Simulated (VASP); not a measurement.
# DyN (Fm-3m) in VASP: single point with PBEsol+U

Aim: the single point of DyN with PBEsol+U.

Program: VASP 6.6.1. These are calculated values, not measurements. Logs are shortened: lines on timing, memory, paths and dates and some standing lists are left out, and cuts for length are marked.

### Step 1. The crystal as given

It takes space group Fm-3m (No. 225, cubic). Conventional cell: a = 4.905 Å, b = 4.905 Å, c = 4.905 Å, α = 90.00°, β = 90.00°, γ = 90.00°. Around Dy (site symmetry m-3m) lie 6 N at 2.45 Å. Around N (site symmetry m-3m) lie 6 Dy at 2.45 Å.

The cell comes from a database or a generator and needn't be the stable form of this composition.

### Step 2. Single point, PBEsol+U

Input file INCAR:

```
  ALGO = Normal
  EDIFF = 1E-7
  ENCUT = 520
  GGA = PS
  ISIF = 2
  ISMEAR = 0
  LASPH = True
  LCHARG = True
  LDAU = True
  LDAUJ = 0 0
  LDAUL = 3 -1
  LDAUPRINT = 1
  LDAUTYPE = 2
  LDAUU = 2 0
  LELF = True
  LMAXMIX = 6
  LREAL = False
  LVHAR = True
  LWAVE = False
  NBANDS = 20
  NELM = 150
  PREC = Accurate
  SIGMA = 0.05
```

Input file KPOINTS:

```
k-points
0
Gamma
  7 7 7
```

Input file POSCAR:

```
DyN
1.0
    0.0000000000      2.4525005700      2.4525005700
    2.4525005700      0.0000000000      2.4525005700
    2.4525005700      2.4525005700      0.0000000000
Dy N
1 1
Direct
    0.5000000000      0.5000000000      0.5000000000
    0.0000000000      0.0000000000      0.0000000000
```

Potentials or basis: VASP PAW PBE potentials, release 64 (Dy, N).

On the command line:

```sh
$ cat potpaw_PBE.64/Dy/POTCAR potpaw_PBE.64/N/POTCAR > POTCAR
$ mpirun -np 1 vasp_std > vasp.out
```

OUTCAR:

```text
EDIFF = 1E-7
   ENCUT = 520
   GGA = PS
   ISIF = 2
   ISMEAR = 0
   LASPH = True
   LREAL = False
   NELM = 150
   PREC = Accurate

 ion  position               nearest neighbor table
   1  0.500  0.500  0.500-   2 2.45   2 2.45   2 2.45   2 2.45   2 2.45   2 2.45
   2  0.000  0.000  0.000-   1 2.45   1 2.45   1 2.45   1 2.45   1 2.45   1 2.45

  LATTYP: Found a face centered cubic cell.
 ALAT       =     4.9050011400

  Lattice vectors:

 A1 = (   0.0000000000,   2.4525005700,   2.4525005700)
 A2 = (   2.4525005700,   0.0000000000,   2.4525005700)
 A3 = (   2.4525005700,   2.4525005700,   0.0000000000)

Analysis of symmetry for initial positions (statically):
=====================================================================
 Subroutine PRICEL returns:
 Original cell was already a primitive cell.

 Routine SETGRP: Setting up the symmetry group for a
 face centered cubic supercell.

 Subroutine GETGRP returns: Found 48 space group operations
 (whereof 48 operations were pure point group operations)
 out of a pool of 48 trial point group operations.

The static configuration has the point symmetry O_h .

Analysis of symmetry for dynamics (positions and initial velocities):
=====================================================================
 Subroutine PRICEL returns:
 Original cell was already a primitive cell.

 Routine SETGRP: Setting up the symmetry group for a
 face centered cubic supercell.

 Subroutine GETGRP returns: Found 48 space group operations
 (whereof 48 operations were pure point group operations)
 out of a pool of 48 trial point group operations.

The dynamic configuration has the point symmetry O_h .

 Subroutine INISYM returns: Found 48 space group operations
 (whereof 48 operations are pure point group operations),
 and found     1 'primitive' translations

----------------------------------------------------------------------------------------

                                     Primitive cell

  volume of cell :      29.5024

  direct lattice vectors                    reciprocal lattice vectors
     0.000000000  2.452500570  2.452500570    -0.203873551  0.203873551  0.203873551
     2.452500570  0.000000000  2.452500570     0.203873551 -0.203873551  0.203873551
     2.452500570  2.452500570  0.000000000     0.203873551  0.203873551 -0.203873551

  length of vectors
     3.468359568  3.468359568  3.468359568     0.353119349  0.353119349  0.353119349

  position of ions in fractional coordinates (direct lattice)
     0.500000000  0.500000000  0.500000000
     0.000000000  0.000000000  0.000000000

  ion indices of the primitive-cell ions
   primitive index   ion index
                 1           1
                 2           2

----------------------------------------------------------------------------------------

 KPOINTS: k-points

Automatic generation of k-mesh.
 Grid dimensions read from file:
 generate k-points for:    7    7    7

 Generating k-lattice:

  Cartesian coordinates                     Fractional coordinates (reciprocal lattice)
[... 74 lines left out ...]
     AMIX     =   0.40;   BMIX     =  1.00
     AMIX_MAG =   1.60;   BMIX_MAG =  1.00
  volume/ion in A,a.u.               =      14.75        99.55
  Fermi-wavevector in a.u.,A,eV,Ry     =   1.549182  2.927529 32.653496  2.399964
  Thomas-Fermi vector in A             =   2.654025
   LORBIT       =      0    0 simple, 1 ext, 2 COOP (PROOUT), +10 PAW based schemes
 LDA+U is selected, type is set to LDAUTYPE =  2
   angular momentum for each species LDAUL =     3   -1
   U (eV)           for each species LDAUU =   2.0  0.0
   J (eV)           for each species LDAUJ =   0.0  0.0
   GGA     = PS    functional components
   LHFCALC =     F    Hartree Fock is set to
   AEXX    =    0.0000 exact exchange contribution
   IVDW    =     0    specifies the selected vdW correction
   LEPSILON=     F    determine dielectric tensor
   LRPA    =     F    only Hartree local field effects (RPA)
 non-spin polarized calculation
 Gauss-broadening in eV      SIGMA  =   0.05
  energy-cutoff  :      520.00
  volume of cell :       29.50
 maximum number of plane-waves:       821
 NGX is ok and might be reduce to    28
   NGX = 13   NGY = 13   NGZ = 13

atom =   1  type =  1  l = 3

 onsite density matrix

spin component  1

  0.7218  0.0000 -0.2022  0.0000 -0.0000 -0.0000 -0.0000
  0.0000  0.0116  0.0000  0.0000 -0.0000 -0.0000 -0.0000
 -0.2022  0.0000  0.8262  0.0000  0.0000  0.0000  0.0000
  0.0000  0.0000  0.0000  0.5652  0.0000  0.0000  0.0000
 -0.0000 -0.0000  0.0000  0.0000  0.8262  0.0000  0.2022
 -0.0000 -0.0000  0.0000  0.0000  0.0000  0.9828 -0.0000
 -0.0000 -0.0000  0.0000  0.0000  0.2022 -0.0000  0.7218

spin component  2

  0.7218  0.0000 -0.2022  0.0000 -0.0000 -0.0000 -0.0000
  0.0000  0.0116  0.0000  0.0000 -0.0000 -0.0000 -0.0000
 -0.2022  0.0000  0.8262  0.0000  0.0000  0.0000  0.0000
  0.0000  0.0000  0.0000  0.5652  0.0000  0.0000  0.0000
 -0.0000 -0.0000  0.0000  0.0000  0.8262  0.0000  0.2022
 -0.0000 -0.0000  0.0000  0.0000  0.0000  0.9828 -0.0000
 -0.0000 -0.0000  0.0000  0.0000  0.2022 -0.0000  0.7218

 occupancies and eigenvectors

  o =  0.0116  v = -0.0000  1.0000 -0.0000 -0.0000  0.0000  0.0000  0.0000  0.0000  0.0000  0.0000  0.0000  0.0000  0.0000  0.0000      0.0000  0.0000  0.0000  0.0000  0.0000  0.0000  0.0000  0.0000  0.0000  0.0000  0.0000  0.0000  0.0000  0.0000
  o =  0.0116  v =  0.0000  0.0000  0.0000  0.0000  0.0000  0.0000  0.0000 -0.0000  1.0000 -0.0000 -0.0000  0.0000  0.0000  0.0000      0.0000  0.0000  0.0000  0.0000  0.0000  0.0000  0.0000  0.0000  0.0000  0.0000  0.0000  0.0000  0.0000  0.0000
  o =  0.5652  v =  0.0000  0.0000  0.0000  0.0000  0.0000  0.0000  0.0000  0.0252  0.0000  0.0195 -0.0022  0.6121  0.0000 -0.7902      0.0000  0.0000  0.0000  0.0000  0.0000  0.0000  0.0000  0.0000  0.0000  0.0000  0.0000  0.0000  0.0000  0.0000
  o =  0.5652  v =  0.0252  0.0000  0.0195 -0.0022  0.6121  0.0000 -0.7902  0.0000  0.0000  0.0000  0.0000  0.0000  0.0000  0.0000      0.0000  0.0000  0.0000  0.0000  0.0000  0.0000  0.0000  0.0000  0.0000  0.0000  0.0000  0.0000  0.0000  0.0000
  o =  0.5652  v =  0.7902  0.0000  0.6121 -0.0004 -0.0195 -0.0000  0.0252  0.0000  0.0000  0.0000  0.0000  0.0000  0.0000  0.0000      0.0000  0.0000  0.0000  0.0000  0.0000  0.0000  0.0000  0.0000  0.0000  0.0000  0.0000  0.0000  0.0000  0.0000
  o =  0.5652  v =  0.0000  0.0000  0.0000  0.0000  0.0000  0.0000  0.0000  0.7902  0.0000  0.6121 -0.0004 -0.0195 -0.0000  0.0252      0.0000  0.0000  0.0000  0.0000  0.0000  0.0000  0.0000  0.0000  0.0000  0.0000  0.0000  0.0000  0.0000  0.0000
  o =  0.5652  v =  0.0004  0.0000  0.0003  1.0000  0.0013 -0.0000 -0.0017  0.0000  0.0000  0.0000  0.0000  0.0000  0.0000  0.0000      0.0000  0.0000  0.0000  0.0000  0.0000  0.0000  0.0000  0.0000  0.0000  0.0000  0.0000  0.0000  0.0000  0.0000
  o =  0.5652  v =  0.0000  0.0000  0.0000  0.0000  0.0000  0.0000  0.0000  0.0004  0.0000  0.0003  1.0000  0.0013 -0.0000 -0.0017      0.0000  0.0000  0.0000  0.0000  0.0000  0.0000  0.0000  0.0000  0.0000  0.0000  0.0000  0.0000  0.0000  0.0000
  o =  0.9828  v = -0.0000  0.0000  0.0000 -0.0000 -0.0016 -1.0000 -0.0013  0.0000  0.0000  0.0000  0.0000  0.0000  0.0000  0.0000      0.0000  0.0000  0.0000  0.0000  0.0000  0.0000  0.0000  0.0000  0.0000  0.0000  0.0000  0.0000  0.0000  0.0000
  o =  0.9828  v =  0.0000  0.0000  0.0000  0.0000  0.0000  0.0000  0.0000 -0.0000  0.0000  0.0000 -0.0000 -0.0016 -1.0000 -0.0013      0.0000  0.0000  0.0000  0.0000  0.0000  0.0000  0.0000  0.0000  0.0000  0.0000  0.0000  0.0000  0.0000  0.0000
  o =  0.9828  v =  0.0000  0.0000  0.0000  0.0000  0.0000  0.0000  0.0000  0.6123 -0.0000 -0.7905  0.0000  0.0109 -0.0001  0.0084      0.0000  0.0000  0.0000  0.0000  0.0000  0.0000  0.0000  0.0000  0.0000  0.0000  0.0000  0.0000  0.0000  0.0000
  o =  0.9828  v =  0.6123 -0.0000 -0.7905  0.0000  0.0109 -0.0001  0.0084  0.0000  0.0000  0.0000  0.0000  0.0000  0.0000  0.0000      0.0000  0.0000  0.0000  0.0000  0.0000  0.0000  0.0000  0.0000  0.0000  0.0000  0.0000  0.0000  0.0000  0.0000
  o =  0.9828  v = -0.0084 -0.0000  0.0109  0.0000  0.7905 -0.0021  0.6123  0.0000  0.0000  0.0000  0.0000  0.0000  0.0000  0.0000      0.0000  0.0000  0.0000  0.0000  0.0000  0.0000  0.0000  0.0000  0.0000  0.0000  0.0000  0.0000  0.0000  0.0000
  o =  0.9828  v =  0.0000  0.0000  0.0000  0.0000  0.0000  0.0000  0.0000 -0.0084 -0.0000  0.0109  0.0000  0.7905 -0.0021  0.6123      0.0000  0.0000  0.0000  0.0000  0.0000  0.0000  0.0000  0.0000  0.0000  0.0000  0.0000  0.0000  0.0000  0.0000

 number of electron      25.0000003 magnetization

 Free energy of the ion-electron system (eV)
  ---------------------------------------------------
  ext. energy  EPLUGINS =         0.00000000
  ---------------------------------------------------
  free energy    TOTEN  =       -13.95554383 eV

  energy without entropy =      -13.93118358  energy(sigma->0) =      -13.94336371

 E-fermi :   3.3683     XC(G=0): -12.0664

 val. band max:        3.3543203249   @ k =   0.4286   0.2857   0.1429
 cond. band min:       3.3702134532   @ k =  -0.2857   0.4286   0.1429
 fundamental gap:      0.0158931283
 Fermi energy:         3.3683383339

 k-point     1 :       0.0000    0.0000    0.0000
  band No.  band energies     occupation
      1     -40.9750      2.00000
      2     -16.6727      2.00000
      3     -16.6727      2.00000
      4     -16.6727      2.00000
      5      -9.8573      2.00000
      6       1.9906      2.00000
[... 449 lines left out ...]
     19      12.1119      0.00000
     20      13.3308      0.00000

------------------------ aborting loop because EDIFF is reached ----------------------------------------

  FORCE on cell =-STRESS in cart. coord.  units (eV):
  Direction    XX          YY          ZZ          XY          YZ          ZX
  --------------------------------------------------------------------------------------
  -------------------------------------------------------------------------------------
  Total       -1.2883532     -1.2883532     -1.2883532      0.0000000      0.0000000     -0.0000000
  in kB      -69.9661815    -69.9661815    -69.9661815      0.0000000      0.0000000     -0.0000000
  external PRESSURE =     -69.9661815 kB  Pullay stress =       0.0000000 kB

 VOLUME and BASIS-vectors are now :
 -----------------------------------------------------------------------------
  energy-cutoff  :      520.00
  volume of cell :       29.50
      direct lattice vectors                 reciprocal lattice vectors
     0.000000000  2.452500570  2.452500570    -0.203873551  0.203873551  0.203873551
     2.452500570  0.000000000  2.452500570     0.203873551 -0.203873551  0.203873551
     2.452500570  2.452500570  0.000000000     0.203873551  0.203873551 -0.203873551

 POSITION                                       TOTAL-FORCE (eV/Angst)
 -----------------------------------------------------------------------------------
      2.45250      2.45250      2.45250         0.000000      0.000000     -0.000000
      0.00000      0.00000      0.00000        -0.000000     -0.000000      0.000000
 -----------------------------------------------------------------------------------
    total drift:                                0.000000      0.000000      0.000000

  FREE ENERGIE OF THE ION-ELECTRON SYSTEM (eV)
  ---------------------------------------------------
  free  energy   TOTEN  =       -13.9555438301 eV

  energy  without entropy=      -13.9311835830  energy(sigma->0) =      -13.94336371
```

Wall time 34 s (1 thread of AMD EPYC 9R45 (Zen 5), shared host); peak memory 0.14 GiB.

Results:

- Free energy: -13.9555 eV
- Pressure: -7.0 GPa
- Band gap on the k mesh: none (metal or under the smearing width)

Eigenvalues of the final occupation matrices:
| site | spin | trace | eigenvalues |
| --- | --- | --- | --- |
| site 1 f | 1 | 4.66 | 0.01 0.57 0.57 0.57 0.98 0.98 0.98 |
| site 1 f | 2 | 4.66 | 0.01 0.57 0.57 0.57 0.98 0.98 0.98 |

Caveat: the PAW data sets were made with another functional, which shifts forces and pressure a little; the run has no spin polarisation; U without spin polarisation on a metal has little footing. The run has no spin-orbit coupling, so splittings on Dy are missing.
